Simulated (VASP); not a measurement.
# ZnBr₂: screened Coulomb integrals of an active space by constrained RPA, by functional

ZnBr₂, molecule in box, 3 atoms in the cell.

| Functional | Screened Coulomb integral, mean over all pairs of target states (eV) | Bare Coulomb integral, mean over all pairs (eV) |
|---|---|---|
| PBE | 5.81 | 7.00 |
| LDA | 5.85 | 7.05 |
| r2SCAN | 5.96 | 7.06 |
| PBE0 | 5.86 | 6.83 |

Limits: bands 12 and 13 have equal energies, and equal levels are mixed arbitrarily, so single integrals with them aren't fixed.

## Input of the first row

INCAR.step1:
```
ENCUT = 350 ; PREC = Accurate
ISMEAR = -1 ; SIGMA = 0.02
LASPH = T ; EDIFF = 1E-7
GGA = PE ; ALGO = Normal
NELM = 150 ; LWAVE = T
LCHARG = F
```

INCAR.step2, as INCAR.step1 but for:
```
- NELM = 150
+ NELM = 40
+ NELMIN = 12
+ NBANDS = 451
+ LOPTICS = T
```

INCAR.step3:
```
ENCUT = 350 ; PREC = Accurate
ISMEAR = -1 ; SIGMA = 0.02
LASPH = T ; GGA = PE
ALGO = CRPA ; NBANDS = 456
ENCUTGW = 80 ; PRECFOCK = Fast
LOCALIZED_BASIS = BLOCH ; LWAVE = F
LCHARG = F ; NCRPA_BANDS = 12 13 14
NTARGET_STATES = 12 13 14
```

KPOINTS:
```
k-points
0
Gamma
  1 1 1
```

POSCAR:
```
ZnBr2
1.0
   10.9600000000      0.0000000000      0.0000000000
    0.0000000000     12.7200000000      0.0000000000
    0.0000000000      0.0000000000     10.4600000000
Br Zn
2 1
Direct
    0.5893521900      0.6461478000      0.5698996200
    0.4106478100      0.3538522000      0.4301003800
    0.4998175200      0.5001179300      0.4999091800
```

Commands (each step's output is kept before the next begins):
```
cat potpaw_PBE.64/Br_GW/POTCAR potpaw_PBE.64/Zn_GW/POTCAR > POTCAR
cp INCAR.step1 INCAR
mpirun -np 8 vasp_std > vasp.out
cp INCAR.step2 INCAR
mpirun -np 8 vasp_std > vasp.out
cp INCAR.step3 INCAR
mpirun -np 8 vasp_std > vasp.out
```

Changes of the last row against the first:
```
(all steps)
+ LHFCALC = True
+ AEXX = 0.25
```

VASP 6.6.1 took 113 s on 8 cores (Intel Xeon Platinum 8488C (Sapphire Rapids)), a shared host.
